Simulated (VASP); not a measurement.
# CaBe2Ge2 (P1) in VASP: single point with r2SCAN

Aim: the single point of CaBe2Ge2 with r2SCAN.

Everything below comes from runs of VASP 6.6.1. Logs are shortened: lines on timing, memory, paths and dates and some standing lists are left out, and cuts for length are marked.

## Step 1: The cell of the first run

The typed cell holds 10 atoms: a = 3.595 Å, b = 3.969 Å, c = 9.959 Å, α = 90.54°, β = 89.58°, γ = 91.60°.

## Step 2: Single point, r2SCAN

POSCAR

```
CaBe2Ge2
1.0
    3.5944310000     -0.0525730000      0.0136920000
   -0.0525730000      3.9687530000     -0.0188270000
    0.0337870000     -0.0464590000      9.9586680000
Ge Ca Be
4 2 4
Direct
    0.2369680000      0.2574640000      0.3772060000
    0.7794800000      0.7399890000      0.6259370000
    0.7377940000      0.2211480000      0.0031600000
    0.2329530000      0.7032900000      0.0065050000
    0.2427960000      0.2616240000      0.7383960000
    0.7648470000      0.7618560000      0.2469550000
    0.2420230000      0.2494640000      0.1118770000
    0.7618020000      0.7709460000      0.8876860000
    0.7427860000      0.2634530000      0.4985700000
    0.2592470000      0.7582100000      0.4910900000
```

INCAR.step1

```
  PREC = Accurate
  ENCUT = 520
  ISMEAR = -1
  SIGMA = 0.1
  LREAL = False
  LASPH = True
  NELM = 80
  NBANDS = 53
  GGA = PE
  ALGO = Normal
  EDIFF = 1E-4
  LWAVE = True
  LCHARG = False
```

INCAR.step2

```
  PREC = Accurate
  ENCUT = 520
  EDIFF = 1E-6
  ISMEAR = -1
  SIGMA = 0.1
  LREAL = False
  LASPH = True
  NELM = 80
  ALGO = Normal
  ISIF = 2
  LWAVE = False
  LCHARG = False
  METAGGA = R2SCAN
  LMIXTAU = True
  NBANDS = 53
  ISTART = 1
```

KPOINTS

```
Automatic mesh
0
Gamma
  5 5 2
  0 0.5 0
```

Potentials or basis: VASP PAW PBE potentials, release 64 (Ge_d, Ca_sv, Be).

Command:

```bash
cat potpaw_PBE.64/Ge_d/POTCAR potpaw_PBE.64/Ca_sv/POTCAR potpaw_PBE.64/Be/POTCAR > POTCAR
cp INCAR.step1 INCAR
mpirun -np 1 vasp_std > vasp.out
cp INCAR.step2 INCAR
mpirun -np 1 vasp_std > vasp.out
```

OUTCAR:

```text
PREC = Accurate
   ENCUT = 520
   EDIFF = 1E-6
   ISMEAR = -1
   LREAL = False
   LASPH = True
   NELM = 80
   ISIF = 2
   METAGGA = R2SCAN
   ISTART = 1

 ion  position               nearest neighbor table
   1  0.237  0.257  0.377-   9 2.14   9 2.19  10 2.28  10 2.30   7 2.64   6 2.87   6 2.97   6 3.02
                             6 3.05
   2  0.779  0.740  0.626-  10 2.18   9 2.27  10 2.31   9 2.45   8 2.61   5 2.81   5 2.85   5 2.90

   3  0.738  0.221  0.003-   7 2.08   7 2.12   8 2.12   8 2.48   4 2.58   4 2.67   4 2.70   4 2.76

   4  0.233  0.703  0.007-   7 2.09   8 2.10   8 2.24   7 2.40   3 2.58   3 2.67   3 2.70   3 2.76
                             6 2.93
   5  0.243  0.262  0.738-   2 2.81   2 2.85   2 2.90
   6  0.765  0.762  0.247-   1 2.87   4 2.93   1 2.97   1 3.02   1 3.05
   7  0.242  0.249  0.112-   3 2.08   4 2.09   3 2.12   4 2.40   1 2.64
   8  0.762  0.771  0.888-   4 2.10   3 2.12   4 2.24   3 2.48   2 2.61
   9  0.743  0.263  0.499-   1 2.14   1 2.19   2 2.27   2 2.45
  10  0.259  0.758  0.491-   2 2.18   1 2.28   1 2.30   2 2.31

  LATTYP: Found a triclinic cell.
 ALAT       =     3.9691458466
 B/A-ratio  =     1.3303290198
 C/A-ratio  =     2.5090621681
 COS(alpha) =     0.0021567006
 COS(beta)  =     0.0094528391
 COS(gamma) =     0.7327093937

  Lattice vectors:

 A1 = (  -0.0525730000,   3.9687530000,  -0.0188270000)
 A2 = (   3.5418580000,   3.9161800000,  -0.0051350000)
 A3 = (  -0.0337870000,   0.0464590000,  -9.9586680000)

Analysis of symmetry for initial positions (statically):
=====================================================================
 Subroutine PRICEL returns:
 Original cell was already a primitive cell.

 Routine SETGRP: Setting up the symmetry group for a
 triclinic supercell.

 Subroutine GETGRP returns: Found  1 space group operations
 (whereof  1 operations were pure point group operations)
 out of a pool of  2 trial point group operations.

The static configuration has the point symmetry C_1 .

Analysis of symmetry for dynamics (positions and initial velocities):
=====================================================================
 Subroutine PRICEL returns:
 Original cell was already a primitive cell.

 Routine SETGRP: Setting up the symmetry group for a
 triclinic supercell.

 Subroutine GETGRP returns: Found  1 space group operations
 (whereof  1 operations were pure point group operations)
 out of a pool of  2 trial point group operations.

The dynamic configuration has the point symmetry C_1 .

[... 122 lines left out ...]
   POTIM  = 0.5000    time-step for ionic-motion
   TEBEG  =    0.0;   TEEND  =   0.0 temperature during run
   PSTRESS=    0.0 pullay stress
   NELECT =      84.0000    total number of electrons
   NUPDOWN=      -1.0000    fix difference up-down
   EMIN   =  10.00;   EMAX   =-10.00  energy-range for DOS
   EFERMI =   0.00;   METHOD = LEGACY
   ISMEAR =    -1;   SIGMA  =   0.10  broadening in eV -4-tet -1-fermi 0-gaus
   EFERMI_NEDOS =   21; number of points for ismear=-14 and -15
   IALGO  =     38    algorithm
   IMIX   =      4    mixing-type and parameters
     AMIX     =   0.40;   BMIX     =  1.00
     AMIX_MAG =   1.60;   BMIX_MAG =  1.00
  volume/ion in A,a.u.               =      14.20        95.85
  Fermi-wavevector in a.u.,A,eV,Ry     =   1.374166  2.596797 25.692315  1.888332
  Thomas-Fermi vector in A             =   2.499617
   LORBIT       =      0    0 simple, 1 ext, 2 COOP (PROOUT), +10 PAW based schemes
   METAGGA = R2SCAN    functional components
   LHFCALC =     F    Hartree Fock is set to
   AEXX    =    0.0000 exact exchange contribution
   IVDW    =     0    specifies the selected vdW correction
   LEPSILON=     F    determine dielectric tensor
   LRPA    =     F    only Hartree local field effects (RPA)
 non-spin polarized calculation
  energy-cutoff  :      520.00
  volume of cell :      142.03
 maximum number of plane-waves:      3843
   NGX = 13   NGY = 15   NGZ = 37

 number of electron      84.0000007 magnetization

 Free energy of the ion-electron system (eV)
  ---------------------------------------------------
  ext. energy  EPLUGINS =         0.00000000
  ---------------------------------------------------
  free energy    TOTEN  =       -87.65750155 eV

  energy without entropy =      -87.61928550  energy(sigma->0) =      -87.63839352

 E-fermi :   6.8239     XC(G=0): -11.7941

 val. band max:        6.7758749740   @ k =  -0.0000   0.1000  -0.0000
 cond. band min:       6.8388306843   @ k =   0.4000   0.1000   0.0000
 fundamental gap:      0.0629557104
 Fermi energy:         6.8238963399

 k-point     1 :      -0.0000    0.1000   -0.0000
  band No.  band energies     occupation
      1     -35.5835      2.00000
      2     -35.5800      2.00000
      3     -18.8407      2.00000
      4     -18.7909      2.00000
      5     -18.6378      2.00000
      6     -18.6169      2.00000
[... 1333 lines left out ...]
     52      11.5753      0.00000
     53      11.6492      0.00000

 [... further k-points ...]

------------------------ aborting loop because EDIFF is reached ----------------------------------------

  FORCE on cell =-STRESS in cart. coord.  units (eV):
  Direction    XX          YY          ZZ          XY          YZ          ZX
  --------------------------------------------------------------------------------------
  -------------------------------------------------------------------------------------
  Total       22.6267033     13.1881749      7.3328915      1.3174660     -0.0529926     -0.7635554
  in kB      255.2381355    148.7678137     82.7179071     14.8615357     -0.5977775     -8.6132059
  external PRESSURE =     162.2412854 kB  Pullay stress =       0.0000000 kB

 VOLUME and BASIS-vectors are now :
 -----------------------------------------------------------------------------
  energy-cutoff  :      520.00
  volume of cell :      142.03
      direct lattice vectors                 reciprocal lattice vectors
     3.594431000 -0.052573000  0.013692000     0.278265531  0.003681711 -0.000926902
    -0.052573000  3.968753000 -0.018827000     0.003681711  0.252022602  0.001163240
     0.033787000 -0.046459000  9.958668000    -0.000375622  0.000471390  0.100418509

 POSITION                                       TOTAL-FORCE (eV/Angst)
 -----------------------------------------------------------------------------------
      0.85097      0.99183      3.75487         0.659114      0.074680     -2.077534
      2.78403      2.86677      6.23024        -1.146136      0.672449      1.152783
      2.64043      0.83875      0.03741         0.092051      0.566342     -1.171468
      0.80058      2.77864      0.05473         1.006708      1.198865     -0.105849
      0.88391      0.99125      7.35184         0.486755     -0.319050      0.574457
      2.71748      2.97193      2.45547        -0.588840     -0.322029      0.310772
      0.86060      0.97214      1.11276        -0.041975     -0.779005      3.224743
      2.72771      2.97840      8.83609        -0.760286     -0.773375     -2.623907
      2.67289      0.98337      4.97030        -0.250770     -0.382964      0.608589
      0.90858      2.97270      4.87988         0.543378      0.064087      0.107414
 -----------------------------------------------------------------------------------
    total drift:                                0.007922     -0.008128     -0.006169

  FREE ENERGIE OF THE ION-ELECTRON SYSTEM (eV)
  ---------------------------------------------------
  free  energy   TOTEN  =       -87.6575015536 eV

  energy  without entropy=      -87.6192854955  energy(sigma->0) =      -87.63839352
```

OUTCAR.step1:

```text
PREC = Accurate
   ENCUT = 520
   ISMEAR = -1
   LREAL = False
   LASPH = True
   NELM = 80
[... 1603 lines left out ...]
      2.72771      2.97840      8.83609        -0.747662     -0.773705     -2.667470
      2.67289      0.98337      4.97030        -0.272108     -0.390054      0.644214
      0.90858      2.97270      4.87988         0.560197      0.070621      0.043756
 -----------------------------------------------------------------------------------
    total drift:                                0.000988      0.008070     -0.008453

  FREE ENERGIE OF THE ION-ELECTRON SYSTEM (eV)
  ---------------------------------------------------
  free  energy   TOTEN  =       -37.2428345325 eV

  energy  without entropy=      -37.1999675894  energy(sigma->0) =      -37.22140106
```

Run time: 8.3 min. Hardware: 1 thread of AMD EPYC 7R13 (Zen 3), shared host; peak memory 0.33 GiB.

What came out:

```yaml
Free_energy: -87.6575 eV
Pressure: 16.2 GPa
Largest_force: 3.318 eV/Å
Band_gap_on_the_k_mesh: zero (bands 42 and 43 overlap by 1.43 eV)
```

Forces on the atoms (eV/Å):
```
Ge   0.659  0.075 -2.078
Ge  -1.146  0.672  1.153
Ge   0.092  0.566 -1.171
Ge   1.007  1.199 -0.106
Ca   0.487 -0.319  0.574
Ca  -0.589 -0.322  0.311
Be  -0.042 -0.779  3.225
Be  -0.760 -0.773 -2.624
Be  -0.251 -0.383  0.609
Be   0.543  0.064  0.107
```

Stress tensor (GPa, compression positive):
```
25.52  1.49 -0.86
 1.49 14.88 -0.06
-0.86 -0.06  8.27
```

Caveat: the cell stands under pressure; the PAW data sets were made with another functional, which shifts forces and pressure a little.
